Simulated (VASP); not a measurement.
Computed with PBEsol GGA, VASP's PBE PAW potentials (set 64) (plane waves; VASP).

Input for VASP

**KPOINTS**
```
Automatic mesh
0
Gamma
7 7 6
0 0 0
```

### INCAR
```
LCHARG  =  .False.
LMAXMIX  =  4   # l cut-off of mixed one-centre charges
IBRION  =  8
NSW  =  1
SYSTEM  =  BaTiO3
SIGMA  =  0.01   # width (eV)
ALGO  =  Normal
EDIFF  =  1E-8
ISMEAR  =  0   # Gaussian
GGA  =  PS
LREAL  =  .False.
LASPH  =  .True.   # aspherical one-centre terms
LWAVE  =  .False.
PREC  =  Accurate
NELM  =  100
LEPSILON  =  .True.
ENCUT  =  520   # plane-wave cut-off (eV)
```

### POSCAR
```
BaTiO3
1
    3.9661232582     0.0000000000     0.0000000000
    0.0000000000     3.9661232582     0.0000000000
    0.0000000000     0.0000000000     4.0773199001
Ba Ti O
1 1 3
Direct
  0.0000000000   0.0000000000   0.0038885062
  0.5000000000   0.5000000000   0.5205695899
  0.5000000000   0.5000000000   0.9709979898
  0.0000000000   0.5000000000   0.4842719571
  0.5000000000   0.0000000000   0.4842719571
```

POTCAR, in this order: Ba_sv Ti_sv O (PBE.64 set). Program: vasp_std.

What VASP printed:

**OUTCAR**
```
 ion  position               nearest neighbor table
   1  0.000  0.000  0.004-   4 2.79   5 2.79   4 2.79   5 2.79   3 2.81   3 2.81   3 2.81   3 2.81
                             4 2.90   5 2.90   5 2.90   4 2.90   2 3.43   2 3.43   2 3.43   2 3.43
   2  0.500  0.500  0.521-   3 1.84   4 1.99   5 1.99   5 1.99   4 1.99   3 2.24   1 3.43   1 3.43
                             1 3.43   1 3.43   1 3.51   1 3.51   1 3.51   1 3.51
   3  0.500  0.500  0.971-   2 1.84   2 2.24   1 2.81   1 2.81   1 2.81   1 2.81
   4  0.000  0.500  0.484-   2 1.99   2 1.99   1 2.79   1 2.79   1 2.90   1 2.90
   5  0.500  0.000  0.484-   2 1.99   2 1.99   1 2.79   1 2.79   1 2.90   1 2.90
  LATTYP: Found a simple tetragonal cell.
 ALAT       =     3.9661232582
 C/A-ratio  =     1.0280366077
 Subroutine PRICEL returns:
 Original cell was already a primitive cell.
 Subroutine GETGRP returns: Found  8 space group operations
The static configuration has the point symmetry C_4v.
The dynamic configuration has the point symmetry C_4v.
 Subroutine INISYM returns: Found  8 space group operations
 Subroutine IBZKPT returns following result:
 Found     40 irreducible k-points:

 Following reciprocal coordinates:
            Coordinates               Weight
  0.000000  0.000000  0.000000      1.000000
  0.142857  0.000000  0.000000      4.000000
  0.285714  0.000000  0.000000      4.000000
  0.428571  0.000000  0.000000      4.000000
  0.142857  0.142857  0.000000      4.000000
  0.285714  0.142857  0.000000      8.000000
  0.428571  0.142857  0.000000      8.000000
  0.285714  0.285714  0.000000      4.000000
  0.428571  0.285714  0.000000      8.000000
  0.428571  0.428571  0.000000      4.000000
  0.000000  0.000000  0.166667      2.000000
  0.142857  0.000000  0.166667      8.000000
  0.285714  0.000000  0.166667      8.000000
  0.428571  0.000000  0.166667      8.000000
  0.142857  0.142857  0.166667      8.000000
  0.285714  0.142857  0.166667     16.000000
  0.428571  0.142857  0.166667     16.000000
  0.285714  0.285714  0.166667      8.000000
  0.428571  0.285714  0.166667     16.000000
  0.428571  0.428571  0.166667      8.000000
  0.000000  0.000000  0.333333      2.000000
  0.142857  0.000000  0.333333      8.000000
  0.285714  0.000000  0.333333      8.000000
  0.428571  0.000000  0.333333      8.000000
  0.142857  0.142857  0.333333      8.000000
  0.285714  0.142857  0.333333     16.000000
  0.428571  0.142857  0.333333     16.000000
  0.285714  0.285714  0.333333      8.000000
  0.428571  0.285714  0.333333     16.000000
  0.428571  0.428571  0.333333      8.000000
  0.000000  0.000000  0.500000      1.000000
  0.142857  0.000000  0.500000      4.000000
  0.285714  0.000000  0.500000      4.000000
  0.428571  0.000000  0.500000      4.000000
  0.142857  0.142857  0.500000      4.000000
  0.285714  0.142857  0.500000      8.000000
  0.428571  0.142857  0.500000      8.000000
  0.285714  0.285714  0.500000      4.000000
  0.428571  0.285714  0.500000      8.000000
  0.428571  0.428571  0.500000      4.000000
 Subroutine IBZKPT_HF returns following result:
   k-points           NKPTS =     40   k-points in BZ     NKDIM =     40   number of bands    NBANDS=     24
   number of dos      NEDOS =    301   number of ions     NIONS =      5
   total plane-waves  NPLWV =  27000
   dimension x,y,z NGX =    30 NGY =   30 NGZ =   30
   dimension x,y,z NGXF=    60 NGYF=   60 NGZF=   60
   ions per type =               1   1   3
   PREC   = accura    normal or accurate (medium, high low for compatibility)
   ISTART =      0    job   : 0-new  1-cont  2-samecut
   ICHARG =      2    charge: 1-file 2-atom 10-const
   ISPIN  =      1    spin polarized calculation?
   LNONCOLLINEAR =      F non collinear calculations
   LSORBIT =      F    spin-orbit coupling
...
```

### OSZICAR
```
...
RMM:   5    -0.372768111939E+00   -0.11677E-02   -0.10323E-03  3791   0.175E-01    0.399E-02
RMM:   6    -0.372920699905E+00   -0.15259E-03   -0.41207E-04  4379   0.849E-02    0.197E-02
RMM:   7    -0.372917878558E+00    0.28213E-05   -0.78011E-05  4318   0.428E-02    0.899E-03
RMM:   8    -0.372887040462E+00    0.30838E-04   -0.45064E-05  4102   0.239E-02    0.276E-03
RMM:   9    -0.372897103934E+00   -0.10063E-04   -0.45298E-05  4434   0.119E-02    0.169E-03
RMM:  10    -0.372897842311E+00   -0.73838E-06   -0.28533E-05  4440   0.624E-03    0.690E-04
RMM:  11    -0.372900441262E+00   -0.25990E-05   -0.20924E-05  4391   0.357E-03    0.293E-04
RMM:  12    -0.372899803445E+00    0.63782E-06   -0.12004E-05  4415   0.191E-03    0.155E-04
RMM:  13    -0.372899635832E+00    0.16761E-06   -0.73471E-06  4699   0.105E-03    0.151E-04
RMM:  14    -0.372899505038E+00    0.13079E-06   -0.47887E-06  4439   0.594E-04    0.802E-05
RMM:  15    -0.372899564341E+00   -0.59303E-07   -0.29133E-06  4626   0.353E-04    0.570E-05
RMM:  16    -0.372899503588E+00    0.60752E-07   -0.16373E-06  4464   0.219E-04    0.185E-05
RMM:  17    -0.372899501070E+00    0.25179E-08   -0.10364E-06  4749   0.132E-04    0.137E-05
RMM:  18    -0.372899497693E+00    0.33777E-08   -0.60210E-07  4618   0.831E-05    0.807E-06
RMM:  19    -0.372899488864E+00    0.88282E-08   -0.32699E-07  4419   0.596E-05    0.504E-06
RMM:  20    -0.372899489807E+00   -0.94279E-09   -0.25437E-07  4425   0.441E-05    0.474E-06
RMM:  21    -0.372899485118E+00    0.46888E-08   -0.10362E-07  4108   0.371E-05    0.125E-06
RMM:  22    -0.372899484266E+00    0.85219E-09   -0.98742E-08  4211   0.294E-05    0.849E-07
 Linear response progress:
  Degree of freedom:   7/  9
       N       E                     dE             d eps       ncg     rms          rms(c)
RMM:   1    -0.379458965481E+00   -0.37946E+00    0.23021E-01  9215   0.344E+00
RMM:   2    -0.368476041718E+00    0.10983E-01   -0.21426E-02  7721   0.869E-01    0.168E-01
RMM:   3    -0.370904741737E+00   -0.24287E-02   -0.74323E-03  8409   0.351E-01    0.926E-02
RMM:   4    -0.372808431750E+00   -0.19037E-02   -0.25968E-03  8500   0.222E-01    0.309E-02
RMM:   5    -0.373161253195E+00   -0.35282E-03   -0.49825E-04  9933   0.889E-02    0.847E-03
RMM:   6    -0.373169557737E+00   -0.83045E-05   -0.11289E-04 10022   0.373E-02    0.363E-03
RMM:   7    -0.373137964801E+00    0.31593E-04   -0.26727E-05  9539   0.184E-02    0.123E-03
RMM:   8    -0.373135055134E+00    0.29097E-05   -0.19714E-05  9789   0.921E-03    0.589E-04
RMM:   9    -0.373137544777E+00   -0.24896E-05   -0.26406E-05  9758   0.474E-03    0.404E-04
RMM:  10    -0.373137454559E+00    0.90218E-07   -0.22059E-05 10149   0.257E-03    0.139E-04
RMM:  11    -0.373136671403E+00    0.78316E-06   -0.14331E-05 10210   0.140E-03    0.419E-05
RMM:  12    -0.373136375761E+00    0.29564E-06   -0.84537E-06 10402   0.764E-04    0.400E-05
RMM:  13    -0.373136279113E+00    0.96648E-07   -0.49408E-06  9977   0.435E-04    0.161E-05
RMM:  14    -0.373136219800E+00    0.59313E-07   -0.30461E-06 10277   0.257E-04    0.156E-05
RMM:  15    -0.373136238355E+00   -0.18555E-07   -0.15691E-06  9892   0.153E-04    0.590E-06
RMM:  16    -0.373136204517E+00    0.33838E-07   -0.11369E-06 10532   0.940E-05    0.197E-06
RMM:  17    -0.373136220028E+00   -0.15511E-07   -0.62020E-07 10325   0.591E-05    0.410E-06
RMM:  18    -0.373136214991E+00    0.50363E-08   -0.38519E-07  9408   0.431E-05    0.357E-06
RMM:  19    -0.373136210820E+00    0.41712E-08   -0.25837E-07  9473   0.317E-05    0.155E-06
RMM:  20    -0.373136210474E+00    0.34604E-09   -0.13566E-07  9248   0.240E-05    0.124E-06
RMM:  21    -0.373136208322E+00    0.21524E-08   -0.11955E-07  8781   0.203E-05    0.425E-07
RMM:  22    -0.373136209584E+00   -0.12626E-08   -0.63134E-08  7524   0.179E-05    0.661E-07
 Linear response progress:
  Degree of freedom:   8/  9
       N       E                     dE             d eps       ncg     rms          rms(c)
RMM:   1    -0.372247756061E+00   -0.37225E+00    0.20685E-01  8365   0.296E+00
RMM:   2    -0.364766462491E+00    0.74813E-02   -0.20683E-02  7654   0.545E-01    0.100E-01
RMM:   3    -0.366287546240E+00   -0.15211E-02   -0.35529E-03  8367   0.209E-01    0.517E-02
RMM:   4    -0.367719500954E+00   -0.14320E-02   -0.92354E-04  8048   0.129E-01    0.168E-02
RMM:   5    -0.367848490628E+00   -0.12899E-03   -0.29068E-04  9547   0.521E-02    0.588E-03
RMM:   6    -0.367862789887E+00   -0.14299E-04   -0.97858E-05  9717   0.266E-02    0.190E-03
RMM:   7    -0.367848264787E+00    0.14525E-04   -0.55395E-05  9699   0.162E-02    0.101E-03
RMM:   8    -0.367854659642E+00   -0.63949E-05   -0.21231E-05  9894   0.101E-02    0.478E-04
RMM:   9    -0.367856376937E+00   -0.17173E-05   -0.16216E-05  9984   0.679E-03    0.350E-04
RMM:  10    -0.367858769217E+00   -0.23923E-05   -0.21647E-06  9578   0.491E-03    0.878E-05
RMM:  11    -0.367859781200E+00   -0.10120E-05   -0.31592E-08 10281   0.342E-03    0.124E-04
RMM:  12    -0.367861399534E+00   -0.16183E-05    0.38610E-06  9374   0.256E-03    0.626E-05
RMM:  13    -0.367861613404E+00   -0.21387E-06    0.17319E-06  9668   0.191E-03    0.358E-05
RMM:  14    -0.367861537707E+00    0.75697E-07   -0.64723E-08  9446   0.147E-03    0.847E-05
RMM:  15    -0.367861572445E+00   -0.34738E-07    0.22442E-06 10454   0.110E-03    0.113E-04
RMM:  16    -0.367861733628E+00   -0.16118E-06   -0.33502E-07  9759   0.858E-04    0.120E-04
RMM:  17    -0.367861775844E+00   -0.42216E-07    0.25632E-08 10304   0.686E-04    0.128E-04
RMM:  18    -0.367861797023E+00   -0.21178E-07   -0.50795E-07  9688   0.562E-04    0.139E-04
RMM:  19    -0.367861859085E+00   -0.62062E-07   -0.23667E-07  9201   0.470E-04    0.140E-04
 Linear response progress:
  Degree of freedom:   9/  9
       N       E                     dE             d eps       ncg     rms          rms(c)
RMM:   1    -0.373557419375E+00   -0.37356E+00    0.19513E-01  6220   0.300E+00
RMM:   2    -0.365195076001E+00    0.83623E-02   -0.22123E-02  5709   0.619E-01    0.109E-01
RMM:   3    -0.366771232467E+00   -0.15762E-02   -0.34412E-03  6153   0.208E-01    0.565E-02
RMM:   4    -0.368188139469E+00   -0.14169E-02   -0.92554E-04  5924   0.131E-01    0.176E-02
RMM:   5    -0.368310337658E+00   -0.12220E-03   -0.28683E-04  7051   0.498E-02    0.901E-03
RMM:   6    -0.368332385917E+00   -0.22048E-04   -0.97956E-05  6884   0.273E-02    0.308E-03
RMM:   7    -0.368327194020E+00    0.51919E-05   -0.68553E-05  7236   0.167E-02    0.163E-03
RMM:   8    -0.368333068174E+00   -0.58742E-05   -0.47646E-05  6766   0.115E-02    0.936E-04
RMM:   9    -0.368327317245E+00    0.57509E-05   -0.12865E-05  7237   0.781E-03    0.339E-04
RMM:  10    -0.368329207801E+00   -0.18906E-05   -0.17351E-05  7244   0.553E-03    0.257E-04
RMM:  11    -0.368329845332E+00   -0.63753E-06   -0.69605E-06  6965   0.406E-03    0.157E-04
RMM:  12    -0.368331381519E+00   -0.15362E-05   -0.79528E-06  7324   0.302E-03    0.938E-05
RMM:  13    -0.368332145522E+00   -0.76400E-06   -0.35154E-06  7177   0.227E-03    0.469E-05
RMM:  14    -0.368332555388E+00   -0.40987E-06   -0.52990E-06  7455   0.175E-03    0.288E-05
RMM:  15    -0.368332854596E+00   -0.29921E-06   -0.30117E-06  7206   0.135E-03    0.223E-05
RMM:  16    -0.368333149725E+00   -0.29513E-06   -0.35857E-06  7085   0.108E-03    0.114E-05
RMM:  17    -0.368333234742E+00   -0.85017E-07   -0.21992E-06  7743   0.842E-04    0.201E-05
RMM:  18    -0.368332918744E+00    0.31600E-06   -0.21231E-06  6343   0.715E-04    0.862E-05
RMM:  19    -0.368333003051E+00   -0.84307E-07   -0.13114E-06  7054   0.569E-04    0.899E-05
RMM:  20    -0.368333090311E+00   -0.87260E-07   -0.13773E-06  6612   0.488E-04    0.849E-05
RMM:  21    -0.368333137976E+00   -0.47664E-07   -0.13472E-06  7164   0.415E-04    0.851E-05
 Linear response finished
```

### OUTCAR
```
------------------------ aborting loop because EDIFF is reached ----------------------------------------

 HEAD OF MICROSCOPIC STATIC DIELECTRIC TENSOR (INDEPENDENT PARTICLE, excluding Hartree and local field effects)
 ------------------------------------------------------
           6.641088     0.000000     0.000000
           0.000000     6.641088    -0.000000
           0.000000     0.000000     6.211204
 ------------------------------------------------------

 MACROSCOPIC STATIC DIELECTRIC TENSOR (including local field effects in DFT)
 ------------------------------------------------------
           6.448244    -0.000000     0.000000
           0.000000     6.448244     0.000000
           0.000000     0.000000     5.657400
 ------------------------------------------------------

 PIEZOELECTRIC TENSOR (including local field effects)  for field in x, y, z        (e  Angst)
          XX          YY          ZZ          XY          YZ          ZX
  --------------------------------------------------------------------------------
  x     0.00000     0.00000     0.00000     0.00000     0.00000     0.38543
  y     0.00000     0.00000     0.00000     0.00000     0.38543     0.00000
  z     0.75145     0.75145     0.39554     0.00000     0.00000     0.00000

 PIEZOELECTRIC TENSOR (including local field effects)  for field in x, y, z        (C/m^2)
          XX          YY          ZZ          XY          YZ          ZX
  --------------------------------------------------------------------------------
  x     0.00000     0.00000     0.00000     0.00000     0.00000     0.09628
  y     0.00000     0.00000     0.00000     0.00000     0.09628     0.00000
  z     0.18772     0.18772     0.09881     0.00000     0.00000     0.00000

 BORN EFFECTIVE CHARGES (including local field effects) (in |e|, cummulative output)
 ---------------------------------------------------------------------------------
 ion    1
    1     2.72715     0.00000     0.00000
    2     0.00000     2.72715    -0.00000
    3     0.00000     0.00000     2.84572
 ion    2
    1     7.04785     0.00000    -0.00000
    2     0.00000     7.04785    -0.00000
    3     0.00000    -0.00000     5.56415
 ion    3
    1    -2.00222     0.00000     0.00000
    2     0.00000    -2.00222    -0.00000
    3     0.00000     0.00000    -4.55660
 ion    4
    1    -5.63846     0.00000     0.00000
    2     0.00000    -2.13432    -0.00000
    3     0.00000     0.00000    -1.92664
 ion    5
    1    -2.13432     0.00000    -0.00000
    2     0.00000    -5.63846    -0.00000
    3     0.00000     0.00000    -1.92664

   1 f  =   15.803680 THz    99.297449 2PiTHz  527.154017 cm-1    65.358739 meV
             X         Y         Z           dx          dy          dz
      0.000000  0.000000  0.015855    -0.000000   -0.000000    0.001376
      1.983062  1.983062  2.122529    -0.000000    0.000000    0.156559
      1.983062  1.983062  3.959069     0.000000   -0.000000   -0.887261
      0.000000  1.983062  1.974532    -0.000000   -0.000000    0.306803
      1.983062  0.000000  1.974532     0.000000    0.000000    0.306803

   2 f  =   13.935952 THz    87.562172 2PiTHz  464.853338 cm-1    57.634443 meV
             X         Y         Z           dx          dy          dz
      0.000000  0.000000  0.015855     0.008593    0.000076    0.000000
      1.983062  1.983062  2.122529    -0.145018   -0.001281    0.000000
      1.983062  1.983062  3.959069     0.446615    0.003945    0.000000
      0.000000  1.983062  1.974532    -0.724698    0.004454   -0.000000
      1.983062  0.000000  1.974532     0.504148   -0.006402   -0.000000

   3 f  =   13.935952 THz    87.562172 2PiTHz  464.853338 cm-1    57.634443 meV
             X         Y         Z           dx          dy          dz
      0.000000  0.000000  0.015855     0.000076   -0.008593   -0.000000
      1.983062  1.983062  2.122529    -0.001281    0.145018    0.000000
      1.983062  1.983062  3.959069     0.003945   -0.446615    0.000000
      0.000000  1.983062  1.974532    -0.006402   -0.504148   -0.000000
      1.983062  0.000000  1.974532     0.004454    0.724698   -0.000000

   4 f  =    9.949671 THz    62.515625 2PiTHz  331.885294 cm-1    41.148514 meV
             X         Y         Z           dx          dy          dz
      0.000000  0.000000  0.015855     0.000000   -0.000000    0.054850
      1.983062  1.983062  2.122529    -0.000000   -0.000000   -0.733846
      1.983062  1.983062  3.959069     0.000000    0.000000    0.188604
      0.000000  1.983062  1.974532    -0.000000   -0.000000    0.459832
      1.983062  0.000000  1.974532    -0.000000    0.000000    0.459832

   5 f  =    8.800267 THz    55.293710 2PiTHz  293.545317 cm-1    36.394964 meV
             X         Y         Z           dx          dy          dz
      0.000000  0.000000  0.015855     0.014054   -0.023146    0.000000
      1.983062  1.983062  2.122529     0.020963   -0.034524   -0.000000
      1.983062  1.983062  3.959069    -0.395877    0.651982    0.000000
      0.000000  1.983062  1.974532    -0.015416   -0.550617    0.000000
      1.983062  0.000000  1.974532     0.334329    0.025390    0.000000

   6 f  =    8.800267 THz    55.293710 2PiTHz  293.545317 cm-1    36.394964 meV
             X         Y         Z           dx          dy          dz
      0.000000  0.000000  0.015855     0.023146    0.014054    0.000000
      1.983062  1.983062  2.122529     0.034524    0.020963   -0.000000
      1.983062  1.983062  3.959069    -0.651982   -0.395877    0.000000
      0.000000  1.983062  1.974532    -0.025390    0.334329    0.000000
      1.983062  0.000000  1.974532     0.550617   -0.015416    0.000000

   7 f  =    8.644332 THz    54.313941 2PiTHz  288.343884 cm-1    35.750069 meV
             X         Y         Z           dx          dy          dz
      0.000000  0.000000  0.015855    -0.000000    0.000000   -0.000000
      1.983062  1.983062  2.122529    -0.000000    0.000000    0.000000
      1.983062  1.983062  3.959069     0.000000   -0.000000   -0.000000
      0.000000  1.983062  1.974532     0.000000   -0.000000    0.707107
      1.983062  0.000000  1.974532    -0.000000   -0.000000   -0.707107

   8 f  =    5.251191 THz    32.994207 2PiTHz  175.160882 cm-1    21.717172 meV
...
```
(Selected blocks of OUTCAR.)

The dielectric response may not be converged in the k-mesh; for small gaps it tends to come out too large.

The compound is BaTiO3 in the tetragonal perovskite structure. It was relaxed first.
